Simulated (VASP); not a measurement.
A convergence study with VASP on Tm (hcp): one setting is varied, all else stays as given below, so the limit is that of these other settings. The cell's lengths are 1 % over those of the tabulated start and one atom is moved, so it is off equilibrium.

```yaml
crystal:
  lattice:
    - [1.78770, -3.09639, 0.00000]
    - [1.78770, 3.09639, 0.00000]
    - [0.00000, 0.00000, 5.60550]
  atoms:
    - { symbol: Tm, position: [0.33333, 0.66667, 0.25000] }
    - { symbol: Tm, position: [0.68362, 0.35028, 0.75000] }
```

Calculation: PBE GGA, VASP's PBE PAW potentials (set 64) (plane waves; VASP). The tightest run used: 750 eV cut-off, 13×13×8 Γ-centred mesh, first-order Methfessel-Paxton smearing of 0.10 eV, potentials Tm_3.

The 4f electrons are frozen in the core of the lanthanide potential, so 4f levels, which can set the real gap, and their magnetism are missing.

Q: The settings run are ENCUT = 150; ENCUT = 200; ENCUT = 250; ENCUT = 300; ENCUT = 350; ENCUT = 400; ENCUT = 450; ENCUT = 500; ENCUT = 550; ENCUT = 600; ENCUT = 650; ENCUT = 700; ENCUT = 750. From which on does the energy per atom stay within 0.01 eV/atom of the tightest run?

A: From ENCUT = 200 on: it is off by 0.0058 there and by no more than 0.01 in any finer run, while ENCUT = 150 is off by 0.0253.
```json
[
 {"setting": "ENCUT = 150", "E (eV/atom)": "-4.4475", "pressure (GPa)": "-1.71", "largest force (eV/Å)": "0.094", "plane waves": "275", "difference judged (eV/atom)": "0.0253"},
 {"setting": "ENCUT = 200", "E (eV/atom)": "-4.4671", "pressure (GPa)": "-1.19", "largest force (eV/Å)": "0.093", "plane waves": "410", "difference judged (eV/atom)": "0.0058"},
 {"setting": "ENCUT = 250", "E (eV/atom)": "-4.4712", "pressure (GPa)": "-1.03", "largest force (eV/Å)": "0.093", "plane waves": "571", "difference judged (eV/atom)": "0.0017"},
 {"setting": "ENCUT = 300", "E (eV/atom)": "-4.4724", "pressure (GPa)": "-1.02", "largest force (eV/Å)": "0.093", "plane waves": "747", "difference judged (eV/atom)": "0.0005"},
 {"setting": "ENCUT = 350", "E (eV/atom)": "-4.4726", "pressure (GPa)": "-1.00", "largest force (eV/Å)": "0.093", "plane waves": "954", "difference judged (eV/atom)": "0.0003"},
 {"setting": "ENCUT = 400", "E (eV/atom)": "-4.4727", "pressure (GPa)": "-1.00", "largest force (eV/Å)": "0.093", "plane waves": "1142", "difference judged (eV/atom)": "0.0001"},
 {"setting": "ENCUT = 450", "E (eV/atom)": "-4.4728", "pressure (GPa)": "-1.00", "largest force (eV/Å)": "0.093", "plane waves": "1375", "difference judged (eV/atom)": "0.0000"},
 {"setting": "ENCUT = 500", "E (eV/atom)": "-4.4728", "pressure (GPa)": "-0.99", "largest force (eV/Å)": "0.093", "plane waves": "1616", "difference judged (eV/atom)": "0.0000"},
 {"setting": "ENCUT = 550", "E (eV/atom)": "-4.4729", "pressure (GPa)": "-1.00", "largest force (eV/Å)": "0.093", "plane waves": "1846", "difference judged (eV/atom)": "0.0000"},
 {"setting": "ENCUT = 600", "E (eV/atom)": "-4.4728", "pressure (GPa)": "-1.00", "largest force (eV/Å)": "0.093", "plane waves": "2098", "difference judged (eV/atom)": "0.0000"},
 {"setting": "ENCUT = 650", "E (eV/atom)": "-4.4728", "pressure (GPa)": "-1.00", "largest force (eV/Å)": "0.093", "plane waves": "2388", "difference judged (eV/atom)": "0.0000"},
 {"setting": "ENCUT = 700", "E (eV/atom)": "-4.4728", "pressure (GPa)": "-0.99", "largest force (eV/Å)": "0.093", "plane waves": "2635", "difference judged (eV/atom)": "0.0000"},
 {"setting": "ENCUT = 750", "E (eV/atom)": "-4.4728", "pressure (GPa)": "-0.99", "largest force (eV/Å)": "0.093", "plane waves": "2918", "difference judged (eV/atom)": "0.0000"}
]
```

Left out are rungs that failed or repeat a setting and relaxations that didn't move; long series are thinned to 24 rows.

The compound is Tm in the hcp structure. The cell was not relaxed at this level, it is distorted from the ideal structure.
